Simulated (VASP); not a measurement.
VASP input:

**KPOINTS**
```
Automatic mesh
0
Gamma
5 5 5
0 0 0
```

**INCAR**
```
SYSTEM = Na2S
PREC = Accurate
ENCUT = 400
EDIFF = 1E-6
NELM = 100
ALGO = Normal
LREAL = .FALSE.
LASPH = .TRUE.
ISMEAR = 0
SIGMA = 0.05
GGA = PE
LWAVE = .FALSE.
LCHARG = .FALSE.
ISIF = 2
IBRION = 2
NSW = 0
EDIFFG = -0.01
```

POSCAR:
```
Na2S
1
    0.0000000000     3.2700000000     3.2700000000
    3.2700000000     0.0000000000     3.2700000000
    3.2700000000     3.2700000000     0.0000000000
Na S
2 1
Direct
  0.2392966361   0.2607033639   0.2759938838
  0.7500000000   0.7500000000   0.7500000000
  0.0000000000   0.0000000000   0.0000000000
```

POTCAR, in this order: Na_pv S (PBE.64 set). Program: vasp_std.

The run wrote:

File standard output:
```
 POSCAR found type information on POSCAR NaS
 POSCAR found :  2 types and       3 ions
 Reading from existing POTCAR
 Reading from existing POTCAR
 LDA part: xc-table for (Slater+PW92), standard interpolation
 POSCAR, INCAR and KPOINTS ok, starting setup
 WAVECAR not read
 entering main loop
       N       E                     dE             d eps       ncg     rms          rms(c)
DAV:   1     0.135095895141E+03    0.13510E+03   -0.93394E+03  1770   0.125E+03
DAV:   2    -0.768881680324E-01   -0.13517E+03   -0.13202E+03  1932   0.337E+02
DAV:   3    -0.106229282437E+02   -0.10546E+02   -0.10454E+02  2166   0.950E+01
DAV:   4    -0.108075305885E+02   -0.18460E+00   -0.18447E+00  2088   0.136E+01
DAV:   5    -0.108112564835E+02   -0.37259E-02   -0.37257E-02  2268   0.193E+00    0.370E+00
DAV:   6    -0.999818707569E+01    0.81307E+00   -0.17890E+00  1982   0.668E+00    0.298E+00
DAV:   7    -0.994482925364E+01    0.53358E-01   -0.23959E-01  1950   0.248E+00    0.195E+00
DAV:   8    -0.995374828172E+01   -0.89190E-02   -0.17804E-02  1836   0.127E+00    0.566E-01
DAV:   9    -0.995374833689E+01   -0.55168E-07   -0.66546E-04  2280   0.222E-01    0.390E-01
DAV:  10    -0.995548588876E+01   -0.17376E-02   -0.32102E-03  1776   0.357E-01    0.107E-01
DAV:  11    -0.995552086290E+01   -0.34974E-04   -0.95975E-05  2124   0.976E-02    0.151E-02
DAV:  12    -0.995554728502E+01   -0.26422E-04   -0.39601E-05  1830   0.357E-02    0.127E-02
DAV:  13    -0.995554751951E+01   -0.23449E-06   -0.58914E-06  1992   0.162E-02
   1 F= -.99555475E+01 E0= -.99555475E+01  d E =-.138160E-17
```

### OUTCAR
```
------------------------ aborting loop because EDIFF is reached ----------------------------------------
  FORCE on cell =-STRESS in cart. coord.  units (eV):
  Direction    XX          YY          ZZ          XY          YZ          ZX
  --------------------------------------------------------------------------------------
  Total        0.1290464      0.1230263      0.1221043      0.0200958     -0.1705428     -0.0728457
  in kB        2.9565370      2.8186115      2.7974876      0.4604087     -3.9072465     -1.6689418
  external PRESSURE =       2.8575454 kB  Pullay stress =       0.0000000 kB
  volume of cell :       69.93
      direct lattice vectors                 reciprocal lattice vectors
     0.000000000  3.270000000  3.270000000    -0.152905199  0.152905199  0.152905199
     3.270000000  0.000000000  3.270000000     0.152905199 -0.152905199  0.152905199
     3.270000000  3.270000000  0.000000000     0.152905199  0.152905199 -0.152905199
 POSITION                                       TOTAL-FORCE (eV/Angst)
 -----------------------------------------------------------------------------------
      1.75500      1.68500      1.63500        -0.266128     -0.112731      0.029259
      4.90500      4.90500      4.90500         0.092716      0.037758     -0.000596
      0.00000      0.00000      0.00000         0.173412      0.074973     -0.028663
 -----------------------------------------------------------------------------------
    total drift:                               -0.000577      0.000083     -0.000046
  FREE ENERGIE OF THE ION-ELECTRON SYSTEM (eV)
  ---------------------------------------------------
  free  energy   TOTEN  =        -9.9555475195 eV

  energy  without entropy=       -9.9555475195  energy(sigma->0) =       -9.95554752
```
(Selected blocks of OUTCAR.)

**Question.** Read input and log: which fault does this run have?
A. one atom is typed twice, on or next to the same site
B. NSW = 0, so the ions never move
C. LEPSILON was set with a meta-GGA
D. a line-mode KPOINTS file was used for a self-consistent run

**Answer.** B, NSW = 0, so the ions never move. The run ends without an error. Against the sound run, the energy per atom (σ→0) rises by 0.006 eV/atom; the pressure increases by 0.08 GPa; the largest force increases by 0.283 eV/Å; the band gap decreases by 0.04 eV.

To mend it, set NSW = 40.

The mended run (PBE GGA, plane waves, VASP's PBE PAW potentials (set 64)) converges, and its OSZICAR ends with
```
   7 F= -.99742431E+01 E0= -.99742431E+01  d E =-.888734E-03
```

The compound is Na2S in the antifluorite structure. The cell was not relaxed at this level, atoms are displaced from their ideal sites.
